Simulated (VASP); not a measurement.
Calculation: PW91 GGA, VASP's PBE PAW potentials (set 64) (plane waves; VASP).

The input files of a VASP run:

**KPOINTS**
```
Automatic mesh
0
gamma
9 9 3
0 0 0
```

POSCAR:
```
BN
1
    1.2554023427    -2.1744210335     0.0000000000
    1.2554023427     2.1744210335    -0.0000000000
   -0.0000000000    -0.0000000000     7.6333868788
B N
2 2
Direct
  0.3333330000   0.6666670000   0.2500000000
  0.6666670000   0.3333330000   0.7500000000
  0.6666670000   0.3333330000   0.2500000000
  0.3333330000   0.6666670000   0.7500000000
```

### INCAR
```
SYSTEM = BN
PREC = Accurate; ENCUT = 520; LREAL = .False.
LASPH = .True.
EDIFF = 1E-6; NELM = 100; ALGO = Normal
ISMEAR = 0; SIGMA = 0.05
GGA = 91
IBRION = 2; NSW = 60; ISIF = 3
EDIFFG = -0.02
LWAVE = .False.; LCHARG = .False.
```

POTCAR, in this order: B N (PBE.64 set). Program: vasp_std.

Output

**OUTCAR**
```
 ion  position               nearest neighbor table
   1  0.333  0.667  0.250-   3 1.45   3 1.45   3 1.45
   2  0.667  0.333  0.750-   4 1.45   4 1.45   4 1.45
   3  0.667  0.333  0.250-   1 1.45   1 1.45   1 1.45
   4  0.333  0.667  0.750-   2 1.45   2 1.45   2 1.45
  LATTYP: Found a hexagonal cell.
 ALAT       =     2.5108050249
 C/A-ratio  =     3.0402149124
 Subroutine PRICEL returns:
 Original cell was already a primitive cell.
 Subroutine GETGRP returns: Found 24 space group operations
The static configuration has the point symmetry D_3d.
 The point group associated with its full space group is D_6h.
The dynamic configuration has the point symmetry D_3d.
 Subroutine INISYM returns: Found 24 space group operations
 Subroutine IBZKPT returns following result:
 Found     24 irreducible k-points:

 Following reciprocal coordinates:
            Coordinates               Weight
  0.000000  0.000000  0.000000      1.000000
  0.111111 -0.000000  0.000000      6.000000
  0.222222 -0.000000  0.000000      6.000000
  0.333333  0.000000  0.000000      6.000000
  0.444444 -0.000000  0.000000      6.000000
  0.111111  0.111111  0.000000      6.000000
  0.222222  0.111111  0.000000     12.000000
  0.333333  0.111111  0.000000     12.000000
  0.444444  0.111111  0.000000      6.000000
  0.222222  0.222222  0.000000      6.000000
  0.333333  0.222222  0.000000     12.000000
  0.333333  0.333333  0.000000      2.000000
  0.000000  0.000000  0.333333      2.000000
  0.111111 -0.000000  0.333333     12.000000
  0.222222 -0.000000  0.333333     12.000000
  0.333333  0.000000  0.333333     12.000000
  0.444444 -0.000000  0.333333     12.000000
  0.111111  0.111111  0.333333     12.000000
  0.222222  0.111111  0.333333     24.000000
  0.333333  0.111111  0.333333     24.000000
  0.444444  0.111111  0.333333     12.000000
  0.222222  0.222222  0.333333     12.000000
  0.333333  0.222222  0.333333     24.000000
  0.333333  0.333333  0.333333      4.000000
   k-points           NKPTS =     24   k-points in BZ     NKDIM =     24   number of bands    NBANDS=     12
   number of dos      NEDOS =    301   number of ions     NIONS =      4
   total plane-waves  NPLWV =  24000
   dimension x,y,z NGX =    20 NGY =   20 NGZ =   60
   dimension x,y,z NGXF=    40 NGYF=   40 NGZF=  120
   ions per type =               2   2
   PREC   = accura    normal or accurate (medium, high low for compatibility)
   ISTART =      0    job   : 0-new  1-cont  2-samecut
   ICHARG =      2    charge: 1-file 2-atom 10-const
   ISPIN  =      1    spin polarized calculation?
   LNONCOLLINEAR =      F non collinear calculations
   LSORBIT =      F    spin-orbit coupling
   INIWAV =      1    electr: 0-lowe 1-rand  2-diag
   ENCUT  =  520.0 eV  38.22 Ry    6.18 a.u.   4.67  4.67 14.19*2*pi/ulx,y,z
   NELM   =    100;   NELMIN=  2; NELMDL= -5     # of ELM steps
   EDIFF  = 0.1E-05   stopping-criterion for ELM
   LREAL  =      F    real-space projection
   NLSPLINE    = F    spline interpolate recip. space projectors
   LMAXMIX     =    2 max onsite mixed and CHGCAR
   VOSKOWN=      0    Vosko Wilk Nusair interpolation
   EDIFFG = -.2E-01   stopping-criterion for IOM
   NSW    =     60    number of steps for IOM
   NBLOCK =      1;   KBLOCK =     60    inner block; outer block
   IBRION =      2    ionic relax: 0-MD 1-quasi-New 2-CG
   NFREE  =      1    steps in history (QN), initial steepest desc. (CG)
   ISIF   =      3    stress and relaxation
   ISYM   =      2    0-nonsym 1-usesym 2-fastsym
   TEIN   =    0.0    initial temperature
   TEBEG  =    0.0;   TEEND  =   0.0 temperature during run
   SMASS  =  -3.00    Nose mass-parameter (am)
   PSTRESS=    0.0 pullay stress
...
```

OSZICAR:
```
       N       E                     dE             d eps       ncg     rms          rms(c)
DAV:   1     0.719909259798E+02    0.71991E+02   -0.81682E+03   576   0.121E+03
DAV:   2    -0.338283603763E+02   -0.10582E+03   -0.94595E+02   820   0.262E+02
DAV:   3    -0.390591478005E+02   -0.52308E+01   -0.50736E+01   732   0.625E+01
DAV:   4    -0.391193499123E+02   -0.60202E-01   -0.60168E-01   724   0.745E+00
DAV:   5    -0.391203294963E+02   -0.97958E-03   -0.97911E-03   724   0.950E-01    0.114E+01
DAV:   6    -0.357384302950E+02    0.33819E+01   -0.86744E+00   684   0.240E+01    0.503E+00
DAV:   7    -0.354335445176E+02    0.30489E+00   -0.50709E-01   712   0.617E+00    0.314E+00
DAV:   8    -0.353368973213E+02    0.96647E-01   -0.35337E-01   696   0.445E+00    0.454E-01
DAV:   9    -0.353339804887E+02    0.29168E-02   -0.14829E-02   700   0.107E+00    0.189E-01
DAV:  10    -0.353358222093E+02   -0.18417E-02   -0.18946E-03   692   0.360E-01    0.436E-02
DAV:  11    -0.353360689294E+02   -0.24672E-03   -0.27419E-04   728   0.145E-01    0.284E-02
DAV:  12    -0.353360747647E+02   -0.58353E-05   -0.66240E-05   640   0.684E-02    0.458E-03
DAV:  13    -0.353360751951E+02   -0.43035E-06   -0.23763E-06   672   0.145E-02
   1 F= -.35336075E+02 E0= -.35336075E+02  d E =-.353361E+02
       N       E                     dE             d eps       ncg     rms          rms(c)
DAV:   1    -0.353363707247E+02   -0.29596E-03   -0.61243E-03   616   0.695E-01    0.708E-02
DAV:   2    -0.353362004935E+02    0.17023E-03   -0.26980E-04   640   0.149E-01    0.276E-02
DAV:   3    -0.353361676256E+02    0.32868E-04   -0.73080E-05   716   0.666E-02    0.105E-02
DAV:   4    -0.353361631281E+02    0.44975E-05   -0.10597E-05   732   0.287E-02    0.388E-03
DAV:   5    -0.353361625852E+02    0.54295E-06   -0.22886E-06   576   0.130E-02
   2 F= -.35336163E+02 E0= -.35336163E+02  d E =-.873901E-04
       N       E                     dE             d eps       ncg     rms          rms(c)
DAV:   1    -0.353382601232E+02   -0.20970E-02   -0.55365E-02   596   0.208E+00    0.213E-01
DAV:   2    -0.353367307994E+02    0.15293E-02   -0.24285E-03   616   0.447E-01    0.831E-02
DAV:   3    -0.353364353071E+02    0.29549E-03   -0.65823E-04   704   0.200E-01    0.313E-02
DAV:   4    -0.353363946802E+02    0.40627E-04   -0.95426E-05   732   0.860E-02    0.116E-02
DAV:   5    -0.353363901340E+02    0.45462E-05   -0.22374E-05   720   0.391E-02    0.649E-03
DAV:   6    -0.353363905419E+02   -0.40788E-06   -0.19107E-06   596   0.144E-02
   3 F= -.35336391E+02 E0= -.35336391E+02  d E =-.315347E-03
```

### OUTCAR
```
------------------------ aborting loop because EDIFF is reached ----------------------------------------
  FORCE on cell =-STRESS in cart. coord.  units (eV):
  Direction    XX          YY          ZZ          XY          YZ          ZX
  --------------------------------------------------------------------------------------
  Total       -0.0758689     -0.0758689      0.0721520     -0.0000000     -0.0000000      0.0000000
  in kB       -2.9023734     -2.9023744      2.7601812     -0.0000000     -0.0000000      0.0000000
  external PRESSURE =      -1.0148555 kB  Pullay stress =       0.0000000 kB
  volume of cell :       41.88
      direct lattice vectors                 reciprocal lattice vectors
     1.255823621 -2.175150709 -0.000000000     0.398145083 -0.229869130 -0.000000000
     1.255823621  2.175150709  0.000000000     0.398145083  0.229869130  0.000000000
     0.000000000 -0.000000000  7.666075853     0.000000000 -0.000000000  0.130444835
  FREE ENERGIE OF THE ION-ELECTRON SYSTEM (eV)
  ---------------------------------------------------
  free  energy   TOTEN  =       -35.3363905419 eV

  energy  without entropy=      -35.3363905419  energy(sigma->0) =      -35.33639054

 reached required accuracy - stopping structural energy minimisation
```
(Selected blocks of OUTCAR.)

### CONTCAR
```
BN
   1.00000000000000
     1.2558236207098588   -2.1751507088118220   -0.0000000000000000
     1.2558236207098588    2.1751507088118220    0.0000000000000000
     0.0000000000000000   -0.0000000000000000    7.6660758531100823
  B               N
     2     2
Direct
     0.3333330000000032    0.6666669999999968    0.2500000000000000
     0.6666669999999968    0.3333330000000032    0.7500000000000000
     0.6666669999999968    0.3333330000000032    0.2500000000000000
     0.3333330000000032    0.6666669999999968    0.7500000000000000
```

Without a dispersion term in the relaxation, distances and binding between the weakly bound layers, chains or molecules are unreliable, and so is what depends on them.

The compound is BN in the hex structure. This run relaxes it. Symmetry was kept, so distortions that lower it aren't found. The start is the result of an earlier pass.
